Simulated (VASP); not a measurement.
Input:

```
SrCl2
1.0
    0.00000     3.52016     3.52016
    3.52016     0.00000     3.52016
    3.52016     3.52016     0.00000
Sr Cl
1 2
Direct
  0.00000   0.00000   0.00000
  0.25000   0.25000   0.25000
  0.75000   0.75000   0.75000
```

Level of theory: PBE GGA, VASP's PBE PAW potentials (set 64) (plane waves; VASP 6.6.1). Run with 520 eV cut-off, 6×6×6 Γ-centred mesh, tetrahedra with Blöchl corrections, potentials Sr_sv Cl.

Question: Tabulate the total density of states (states/eV per cell) against energy (eV; zero at the valence-band maximum or, without a gap, the Fermi level), up to about 6 eV. The run has only four empty bands, so higher conduction states are incomplete and left out.

Answer: 
```tsv
E (eV)	DOS (states/eV)
-9.96	0.00
-9.60	0.00
-9.36	0.00
-9.00	0.00
-8.64	0.00
-8.40	0.00
-8.04	0.00
-7.80	0.00
-7.44	0.00
-7.08	0.00
-6.84	0.00
-6.48	0.00
-6.12	0.00
-5.88	0.00
-5.52	0.00
-5.28	0.00
-4.92	0.00
-4.56	0.00
-4.32	0.00
-3.96	0.00
-3.60	0.00
-3.36	0.00
-3.00	0.00
-2.76	0.00
-2.40	1.78
-2.04	5.67
-1.80	7.54
-1.44	4.74
-1.08	5.20
-0.84	5.47
-0.48	8.24
-0.24	3.82
0.12	0.00
0.48	0.00
0.72	0.00
1.08	0.00
1.44	0.00
1.68	0.00
2.04	0.00
2.28	0.00
2.64	0.00
3.00	0.00
3.24	0.00
3.60	0.00
3.96	0.00
4.20	0.00
4.56	0.00
4.80	0.00
5.16	0.00
5.52	0.06
5.76	0.75
6.12	3.30
```
Within 2 eV below the valence-band maximum the largest weight inside VASP's projection spheres is Cl p.

The compound is SrCl2 in the fluorite structure. It was relaxed first.
